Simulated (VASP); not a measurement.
Computed with LDA (Ceperley-Alder, Perdew-Zunger), VASP's LDA PAW potentials (set 64) (plane waves; VASP).

The input files of a VASP run:

**INCAR**
```
SYSTEM = Si
PREC = Accurate
ENCUT = 400
EDIFF = 1E-8
NELM = 100
ALGO = Normal
LREAL = .FALSE.
LASPH = .TRUE.
ISMEAR = 0
SIGMA = 0.05
LWAVE = .FALSE.
LCHARG = .FALSE.
IBRION = 1
ISIF = 2
NSW = 30
EDIFFG = -0.001
```

**KPOINTS**
```
kpoints
0
G
8 8 8
```

POSCAR:
```
Si
1.0
  0.0000000000   2.7370150313   2.7370150313
  2.7370150313   0.0000000000   2.7370150313
  2.7370150313   2.7370150313   0.0000000000
Si
2
Cartesian
  0.0000000000   0.0000000000   0.0000000000
  1.3685075156   1.3685075156   1.3685075156
```

POTCAR, in this order: Si (LDA.64 set). Program: vasp_std.

Output of the run:

File OSZICAR:
```
       N       E                     dE             d eps       ncg     rms          rms(c)
DAV:   1     0.312704073275E+01    0.31270E+01   -0.27472E+03   464   0.606E+02
DAV:   2    -0.119218884950E+02   -0.15049E+02   -0.14338E+02   712   0.728E+01
DAV:   3    -0.121429972329E+02   -0.22111E+00   -0.22111E+00   568   0.110E+01
DAV:   4    -0.121439990092E+02   -0.10018E-02   -0.10018E-02   752   0.796E-01
DAV:   5    -0.121440010623E+02   -0.20531E-05   -0.20528E-05   584   0.226E-02    0.484E+00
DAV:   6    -0.119757934430E+02    0.16821E+00   -0.11071E-01   552   0.165E+00    0.290E+00
DAV:   7    -0.118975258778E+02    0.78268E-01   -0.19973E-01   584   0.227E+00    0.208E-01
DAV:   8    -0.118975797926E+02   -0.53915E-04   -0.57106E-03   496   0.558E-01    0.637E-02
DAV:   9    -0.118975637470E+02    0.16046E-04   -0.19610E-04   696   0.948E-02    0.573E-02
DAV:  10    -0.118975680546E+02   -0.43076E-05   -0.97217E-06   576   0.228E-02    0.286E-02
DAV:  11    -0.118975679879E+02    0.66639E-07   -0.61403E-07   704   0.535E-03    0.329E-03
DAV:  12    -0.118975679908E+02   -0.28389E-08   -0.56626E-09   504   0.620E-04
   1 F= -.11897568E+02 E0= -.11897568E+02  d E =-.118976E+02
```

**OUTCAR**
```
------------------------ aborting loop because EDIFF is reached ----------------------------------------
  FORCE on cell =-STRESS in cart. coord.  units (eV):
  Direction    XX          YY          ZZ          XY          YZ          ZX
  --------------------------------------------------------------------------------------
  Total       -0.8939693     -0.8939693     -0.8939693     -0.0000000      0.0000000     -0.0000000
  in kB      -34.9278328    -34.9278328    -34.9278328     -0.0000000      0.0000000     -0.0000000
  external PRESSURE =     -34.9278328 kB  Pullay stress =       0.0000000 kB
  volume of cell :       41.01
      direct lattice vectors                 reciprocal lattice vectors
     0.000000000  2.737015031  2.737015031    -0.182680765  0.182680765  0.182680765
     2.737015031  0.000000000  2.737015031     0.182680765 -0.182680765  0.182680765
     2.737015031  2.737015031  0.000000000     0.182680765  0.182680765 -0.182680765
 POSITION                                       TOTAL-FORCE (eV/Angst)
 -----------------------------------------------------------------------------------
      0.00000      0.00000      0.00000         0.000000      0.000000      0.000000
      1.36851      1.36851      1.36851        -0.000000     -0.000000     -0.000000
 -----------------------------------------------------------------------------------
    total drift:                                0.000000      0.000000     -0.000000
  FREE ENERGIE OF THE ION-ELECTRON SYSTEM (eV)
  ---------------------------------------------------
  free  energy   TOTEN  =       -11.8975679908 eV

  energy  without entropy=      -11.8975679908  energy(sigma->0) =      -11.89756799

 reached required accuracy - stopping structural energy minimisation
```
(Selected blocks of OUTCAR.)

The compound is Si in the diamond structure. This cell is one point of a volume scan, at 1.04 of the reference volume.
